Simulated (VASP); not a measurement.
# Si3Ge4S14 in VASP: further runs, part 2 of 2

VASP 6.6.1. The steps go on from the part before.

### 4 Molecular dynamics, PBE+D3(BJ)

INCAR reads:

```
SYSTEM = Si3Ge4S14
PREC = Normal
ENCUT = 350
EDIFF = 1E-5
ISMEAR = -1
SIGMA = 0.062
LREAL = Auto
LASPH = .True.
NELM = 120
ALGO = Normal
ISIF = 2
LWAVE = .False.
LCHARG = .False.
GGA = PE
IVDW = 12
ISYM = -1
IBRION = 0
NSW = 40
POTIM = 3.0
TEBEG = 720.0
TEEND = 720.0
NELMIN = 4
RANDOM_SEED = 31536 0 0
MDALGO = 3
LANGEVIN_GAMMA = 30 30 30
GGA_COMPAT = .False.
MAXMIX = 40
```

KPOINTS reads:

```
explicit points
1
Reciprocal
  0.25000000   0.25000000   0.25000000 1
```

POSCAR reads:

```
Si3Ge4S14
1.0
    8.0188790000      0.2111490000     -0.3179740000
    0.2111490000      8.0318190000     -0.0335780000
   -0.3179740000     -0.0335780000      8.3953550000
Si S Ge
3 14 4
Direct
    0.7369529113      0.5434253089      0.6795286976
    0.0355951440      0.7810899835      0.9006840150
    0.2025151090      0.3922262889      0.1557103290
    0.5405033356      0.8854211408      0.2218135688
    0.7678898848      0.5392098756      0.9214525678
    0.0801805520      0.2616424526      0.9499502056
    0.7582629801      0.8554191833      0.1356776130
    0.2519391416      0.6264068860      0.1733710779
    0.4730160218      0.4560674770      0.6103808780
    0.5381447199      0.0947096438      0.8446440079
    0.6723232654      0.3159727888      0.2339868889
    0.2574590402      0.1812467768      0.3180983979
    0.7697668386      0.0875415767      0.7319149962
    0.3562165256      0.1040829162      0.6532117741
    0.2788654885      0.7021554636      0.8016402473
    0.8940625268      0.8511182144      0.6739024609
    0.9265988032      0.5295705896      0.5317922867
    0.5268697703      0.1625630621      0.4119694035
    0.3763018122      0.7789177982      0.5201410940
    0.8912533560      0.1661091191      0.1494075005
    0.4721935584      0.4123158201      0.9212486130
```

The run is started by

```bash
cat potpaw_PBE.64/Si/POTCAR potpaw_PBE.64/S/POTCAR potpaw_PBE.64/Ge_d/POTCAR > POTCAR
mpirun -np 1 vasp_std > vasp.out
```

Wall time 6.7 min (1 thread of Intel Xeon 6975P-C (Granite Rapids), shared host); peak memory 0.33 GiB.

The run converged. Its results:

* Dispersion energy per atom: -0.253 eV

Step by step:
```csv
step,potential energy change (eV),largest force (eV/Å),pressure (GPa),volume (Å³),temperature (K)
1,0.0000,3.1727,-1.38,539.52,617
2,0.0748,3.7458,-1.53,539.52,584
3,0.1002,3.9248,-1.65,539.52,620
4,0.0042,3.2872,-1.87,539.52,658
5,-0.0854,2.4650,-2.09,539.52,645
6,-0.1569,2.2535,-2.39,539.52,571
7,-0.2464,2.1791,-2.61,539.52,560
8,-0.3622,2.0373,-2.79,539.52,620
9,-0.4603,1.8441,-2.78,539.52,618
10,-0.5611,1.8196,-2.68,539.52,644
11,-0.6310,1.8339,-2.55,539.52,708
12,-0.6088,1.8229,-2.32,539.52,671
13,-0.5528,2.1425,-2.17,539.52,594
14,-0.4890,2.3511,-2.08,539.52,541
15,-0.5316,2.3325,-2.03,539.52,556
16,-0.5490,2.2867,-1.97,539.52,632
17,-0.5822,2.1730,-1.79,539.52,754
18,-0.6547,2.1693,-1.70,539.52,818
19,-0.6927,2.7700,-1.57,539.52,830
20,-0.7053,2.8628,-1.55,539.52,841
21,-0.7147,2.5931,-1.57,539.52,869
22,-0.6894,2.0532,-1.61,539.52,889
23,-0.6080,2.1565,-1.60,539.52,887
24,-0.5204,2.9961,-1.52,539.52,937
25,-0.3926,4.0166,-1.49,539.52,812
26,-0.3351,4.4324,-1.47,539.52,680
27,-0.3185,4.5314,-1.48,539.52,695
28,-0.3246,4.4537,-1.59,539.52,715
29,-0.4508,3.5460,-1.85,539.52,773
30,-0.5702,2.2463,-2.16,539.52,820
31,-0.6104,1.6863,-2.42,539.52,818
32,-0.6163,1.6778,-2.51,539.52,744
33,-0.5879,1.7958,-2.46,539.52,618
34,-0.5727,1.8403,-2.39,539.52,611
35,-0.5173,1.8853,-2.27,539.52,714
36,-0.4447,2.0103,-2.20,539.52,749
37,-0.3545,2.0978,-2.13,539.52,678
38,-0.3353,2.1739,-2.02,539.52,636
39,-0.3235,2.2343,-1.97,539.52,624
40,-0.3029,2.4444,-1.95,539.52,526
```

Caveat: the cutoff is under 1.25 times the usual one of these potentials, so pressure, stress and relaxed cells hold a basis-set (Pulay) error.

### 5 Molecular dynamics, PBE+D3(BJ)

INCAR reads:

```
ALGO = Normal
EDIFF = 1E-5
ENCUT = 350
GGA = PE
GGA_COMPAT = F
IBRION = 0
ISIF = 2
ISMEAR = -1
ISYM = -1
IVDW = 12
LANGEVIN_GAMMA = 30 30 30
LASPH = T
LCHARG = T
LREAL = Auto
LWAVE = F
MAXMIX = 40
MDALGO = 3
NELM = 120
NELMIN = 4
NSW = 40
POTIM = 3.0
PREC = Normal
RANDOM_SEED = 31538 0 0
SIGMA = 0.05
TEBEG = 300.0
TEEND = 300.0
```

KPOINTS is that of step 4.

POSCAR reads:

```
Si3Ge4S14
1.0
    8.0188790000      0.2111490000     -0.3179740000
    0.2111490000      8.0318190000     -0.0335780000
   -0.3179740000     -0.0335780000      8.3953550000
Si S Ge
3 14 4
Direct
    0.7293966684      0.5037187853      0.6628604495
    0.0451633366      0.7641105272      0.9045748324
    0.1560100968      0.3747732862      0.1534304413
    0.5675301709      0.8863107228      0.2636932286
    0.7718637337      0.5211173240      0.9072049052
    0.1798643980      0.2807804583      0.9233125070
    0.8218500139      0.8603779360      0.1917799864
    0.2467591637      0.6133858300      0.1720213764
    0.4823279789      0.4533945866      0.6032196743
    0.5765274824      0.0753562794      0.8144792273
    0.6918811759      0.2873816111      0.2401211261
    0.1902375368      0.2094469541      0.3459808345
    0.7872435376      0.0619142146      0.6916900787
    0.3548394284      0.0731361397      0.6604290617
    0.2920880977      0.7179059547      0.8041193254
    0.8826031821      0.8214568870      0.6545065874
    0.9402635938      0.4964873676      0.5382681201
    0.5255627688      0.1460946074      0.3706977998
    0.3574334685      0.7777604276      0.5269337930
    0.8834503166      0.1319026178      0.1349168393
    0.4566856970      0.4777778749      0.9230726835
```

Potentials or basis: VASP PAW PBE potentials, release 64 (Si, S, Ge_d).

The run is started by

```bash
cat potpaw_PBE.64/Si/POTCAR potpaw_PBE.64/S/POTCAR potpaw_PBE.64/Ge_d/POTCAR > POTCAR
mpirun -np 1 vasp_std > vasp.out
```

OUTCAR:

```text
EDIFF = 1E-5
   ENCUT = 350
   GGA = PE
   IBRION = 0
   ISIF = 2
   ISMEAR = -1
   ISYM = -1
   IVDW = 12
   LASPH = T
   LREAL = Auto
   NELM = 120
   NELMIN = 4
   NSW = 40
   POTIM = 3.0
   PREC = Normal
   TEBEG = 300.0
 IVDW          = 12

 ion  position               nearest neighbor table
   1  0.729  0.504  0.663-  17 2.06   5 2.06   9 2.07  16 2.90
   2  0.045  0.764  0.905-  15 2.23  16 2.42   8 2.90
   3  0.156  0.375  0.153-   8 2.09   6 2.09  12 2.09  20 3.00
   4  0.568  0.886  0.264-   7 2.17  18 2.28
   5  0.772  0.521  0.907-   1 2.06  21 2.59
   6  0.180  0.281  0.923-   3 2.09  21 2.80
   7  0.822  0.860  0.192-   4 2.17  20 2.32
   8  0.247  0.613  0.172-   3 2.09   2 2.90
   9  0.482  0.453  0.603-   1 2.07  21 2.72  19 2.80
  10  0.577  0.075  0.814-  13 2.05  14 2.12
  11  0.692  0.287  0.240-  18 2.16  20 2.17
  12  0.190  0.209  0.346-   3 2.09  18 2.71
  13  0.787  0.062  0.692-  10 2.05  16 2.07
  14  0.355  0.073  0.660-  10 2.12  19 2.62
  15  0.292  0.718  0.804-   2 2.23  21 2.46  19 2.48
  16  0.883  0.821  0.655-  13 2.07   2 2.42   1 2.90
  17  0.940  0.496  0.538-   1 2.06
  18  0.526  0.146  0.371-  11 2.16   4 2.28  12 2.71
  19  0.357  0.778  0.527-  15 2.48  14 2.62   9 2.80
  20  0.883  0.132  0.135-  11 2.17   7 2.32   3 3.00
  21  0.457  0.478  0.923-  15 2.46   5 2.59   9 2.72   6 2.80

IMPORTANT INFORMATION: All symmetrisations will be switched off!
NOSYMM: (Re-)initialisation of all symmetry stuff for point group C_1.

----------------------------------------------------------------------------------------

                                     Primitive cell

  volume of cell :     539.5219

  direct lattice vectors                    reciprocal lattice vectors
     8.018879000  0.211149000 -0.317974000     0.124978888 -0.003265843  0.004720512
     0.211149000  8.031819000 -0.033578000    -0.003265843  0.124592220  0.000374624
    -0.317974000 -0.033578000  8.395355000     0.004720512  0.000374624  0.119293774

  length of vectors
     8.027958133  8.034664139  8.401441574     0.125110637  0.124635578  0.119387721

  position of ions in fractional coordinates (direct lattice)
     0.729396668  0.503718785  0.662860450
     0.045163337  0.764110527  0.904574832
     0.156010097  0.374773286  0.153430441
     0.567530171  0.886310723  0.263693229
[... 98 lines left out ...]
   AEXX    =    0.0000 exact exchange contribution
   IVDW    =    12    specifies the selected vdW correction
   LEPSILON=     F    determine dielectric tensor
   LRPA    =     F    only Hartree local field effects (RPA)
 molecular dynamics for ions
 non-spin polarized calculation
  energy-cutoff  :      350.00
  volume of cell :      539.52
 maximum number of plane-waves:      8030
   NGX = 25   NGY = 25   NGZ = 25

--------------------------------------- Ionic step        1  -------------------------------------------

 number of electron     152.0000047 magnetization

 Free energy of the ion-electron system (eV)
  ---------------------------------------------------
  ext. energy  EPLUGINS =         0.00000000
  ---------------------------------------------------
  free energy    TOTEN  =       -91.48918178 eV

  energy without entropy =      -91.47587482  energy(sigma->0) =      -91.48252830

------------------------ aborting loop because EDIFF is reached ----------------------------------------

 Edisp (eV)   -5.27471

 E8    (eV) :    -2.0226
[... 188 lines left out ...]
  ENERGY OF THE ELECTRON-ION-THERMOSTAT SYSTEM (eV)
  ---------------------------------------------------
% ion-electron   TOTEN  =       -96.857154  see above
  kinetic energy EKIN   =         0.979777
  kin. lattice  EKIN_LAT=         0.000000  (temperature  360.95 K)
  nose potential ES     =         0.000000
  nose kinetic   EPS    =         0.000000
  ---------------------------------------------------
  total energy   ETOTAL =       -95.877377 eV

[... ionic steps 4 to 37 ...]

--------------------------------------- Ionic step       38  -------------------------------------------

 number of electron     151.9999925 magnetization

------------------------ aborting loop because EDIFF is reached ----------------------------------------
[... 133 lines left out ...]
--------------------------------------- Ionic step       40  -------------------------------------------

 number of electron     151.9999952 magnetization

 Free energy of the ion-electron system (eV)
  ---------------------------------------------------
  ext. energy  EPLUGINS =         0.00000000
  ---------------------------------------------------
  free energy    TOTEN  =       -93.10291596 eV

  energy without entropy =      -93.10275665  energy(sigma->0) =      -93.10283631

 E-fermi :   2.8025     XC(G=0):  -8.4062

 val. band max:        2.3271069173   @ k =   0.2500   0.2500   0.2500
 cond. band min:       3.2770006903   @ k =   0.2500   0.2500   0.2500
 fundamental gap:      0.9498937730
 Fermi energy:         2.8024932357

 k-point     1 :       0.2500    0.2500    0.2500
  band No.  band energies     occupation
      1     -22.6584      2.00000
      2     -22.6370      2.00000
      3     -22.6219      2.00000
      4     -22.6109      2.00000
      5     -22.5782      2.00000
      6     -22.2026      2.00000
[... 80 lines left out ...]
     87       5.7563      0.00000
     88       5.8154      0.00000
 [bands above 88 left out]

------------------------ aborting loop because EDIFF is reached ----------------------------------------

 Edisp (eV)   -5.17785

 E8    (eV) :    -1.9866
[... 50 lines left out ...]
  ENERGY OF THE ELECTRON-ION-THERMOSTAT SYSTEM (eV)
  ---------------------------------------------------
% ion-electron   TOTEN  =       -98.280767  see above
  kinetic energy EKIN   =         0.645852
  kin. lattice  EKIN_LAT=         0.000000  (temperature  237.93 K)
  nose potential ES     =         0.000000
  nose kinetic   EPS    =         0.000000
  ---------------------------------------------------
  total energy   ETOTAL =       -97.634915 eV
```

CONTCAR:

```text
Si3Ge4S14
   1.00000000000000
     8.0188790000000001    0.2111490000000000   -0.3179740000000000
     0.2111490000000000    8.0318190000000005   -0.0335780000000000
    -0.3179740000000000   -0.0335780000000000    8.3953550000000003
  Si              S               Ge
     3    14     4
Direct
     0.7799578538718495    0.4814958831349134    0.6572479156503880
    -0.0216001966990672    0.7643912168531215    0.8815315962521800
     0.2217952496727067    0.3667185821117692    0.1694895649371274
     0.5704261684120087    0.8779645762988708    0.3006019470823966
     0.8211819789696863    0.5462797210051589    0.9043199709612560
     0.2063560561502310    0.3129157566484793    0.9297234157193626
[... 13 lines left out ...]
     0.8676242300195836    0.1584279102124041    0.1199972450669352
     0.4282897469065582    0.4825210654288271    0.9345534645747716

 -0.23921610E-02  0.27611106E-02  0.98660121E-03
  0.11386738E-02  0.81096884E-02 -0.24400924E-02
 -0.11662605E-02 -0.11973146E-02  0.66033713E-03
  0.24799311E-02 -0.20582851E-02  0.57122848E-03
 -0.25925897E-03  0.12020980E-02 -0.50510698E-03
 -0.11743065E-02  0.11190295E-02  0.40241979E-02
[... 13 lines left out ...]
  0.23160456E-04 -0.65471691E-03 -0.98699165E-03
 -0.91235283E-03 -0.75365004E-03 -0.22064838E-02

           1
   3.00000000000000
  0.10000000E+01  0.00000000E+00  0.00000000E+00  0.00000000E+00
  0.77904786E+00  0.48255247E+00  0.65757023E+00
  0.97871272E+00  0.76740853E+00  0.88068357E+00
  0.22137906E+00  0.36628322E+00  0.16970803E+00
  0.57138424E+00  0.87717158E+00  0.30083919E+00
  0.82106584E+00  0.54673101E+00  0.90413688E+00
  0.20596179E+00  0.31335005E+00  0.93114823E+00
[... 55 lines left out ...]
  0.00000000E+00  0.00000000E+00  0.00000000E+00
  0.00000000E+00  0.00000000E+00  0.00000000E+00
```

It took 6.6 min on 1 thread of Intel Xeon 6975P-C (Granite Rapids), shared host; peak memory 0.34 GiB.

Results:

- Dispersion energy per atom: -0.247 eV

Step by step:
| step | potential energy change (eV) | largest force (eV/Å) | pressure (GPa) | volume (Å³) | temperature (K) |
| --- | --- | --- | --- | --- | --- |
| 1 | 0.0000 | 1.9241 | -1.27 | 539.52 | 303 |
| 2 | -0.0598 | 1.4244 | -1.13 | 539.52 | 334 |
| 3 | -0.0933 | 1.3649 | -0.97 | 539.52 | 361 |
| 4 | -0.0670 | 2.1012 | -0.82 | 539.52 | 364 |
| 5 | -0.0380 | 3.1355 | -0.62 | 539.52 | 313 |
| 6 | -0.0714 | 3.3806 | -0.48 | 539.52 | 290 |
| 7 | -0.1367 | 3.1366 | -0.40 | 539.52 | 304 |
| 8 | -0.2251 | 2.4104 | -0.34 | 539.52 | 310 |
| 9 | -0.3232 | 1.6150 | -0.36 | 539.52 | 318 |
| 10 | -0.3777 | 1.6753 | -0.35 | 539.52 | 302 |
| 11 | -0.4366 | 1.7460 | -0.37 | 539.52 | 289 |
| 12 | -0.4980 | 1.8413 | -0.41 | 539.52 | 302 |
| 13 | -0.5606 | 2.1272 | -0.45 | 539.52 | 328 |
| 14 | -0.6288 | 2.3636 | -0.57 | 539.52 | 357 |
| 15 | -0.7530 | 2.2399 | -0.74 | 539.52 | 392 |
| 16 | -0.8686 | 2.0973 | -0.95 | 539.52 | 389 |
| 17 | -0.9858 | 1.7747 | -1.19 | 539.52 | 417 |
| 18 | -1.0766 | 1.4203 | -1.36 | 539.52 | 400 |
| 19 | -1.1308 | 1.0633 | -1.44 | 539.52 | 358 |
| 20 | -1.1699 | 1.1135 | -1.56 | 539.52 | 359 |
| 21 | -1.2004 | 1.2688 | -1.69 | 539.52 | 372 |
| 22 | -1.2304 | 1.1542 | -1.84 | 539.52 | 392 |
| 23 | -1.2614 | 1.1535 | -1.94 | 539.52 | 420 |
| 24 | -1.2899 | 1.1873 | -1.95 | 539.52 | 452 |
| 25 | -1.3164 | 1.4091 | -1.91 | 539.52 | 480 |
| 26 | -1.3368 | 1.6209 | -1.89 | 539.52 | 427 |
| 27 | -1.3721 | 1.5239 | -1.82 | 539.52 | 374 |
| 28 | -1.4053 | 1.3034 | -1.64 | 539.52 | 380 |
| 29 | -1.4146 | 1.2629 | -1.45 | 539.52 | 383 |
| 30 | -1.4078 | 1.4706 | -1.21 | 539.52 | 394 |
| 31 | -1.3636 | 1.6419 | -0.91 | 539.52 | 376 |
| 32 | -1.3129 | 2.3033 | -0.60 | 539.52 | 347 |
| 33 | -1.3181 | 2.7704 | -0.35 | 539.52 | 353 |
| 34 | -1.3458 | 3.1086 | -0.11 | 539.52 | 379 |
| 35 | -1.4270 | 2.8451 | -0.01 | 539.52 | 387 |
| 36 | -1.5385 | 1.9799 | 0.04 | 539.52 | 389 |
| 37 | -1.6175 | 1.1462 | 0.04 | 539.52 | 379 |
| 38 | -1.6259 | 1.1807 | -0.02 | 539.52 | 327 |
| 39 | -1.5769 | 1.5841 | 0.04 | 539.52 | 283 |
| 40 | -1.5169 | 2.1994 | 0.03 | 539.52 | 238 |

Caveat: the cutoff is under 1.25 times the usual one of these potentials, so pressure, stress and relaxed cells hold a basis-set (Pulay) error.
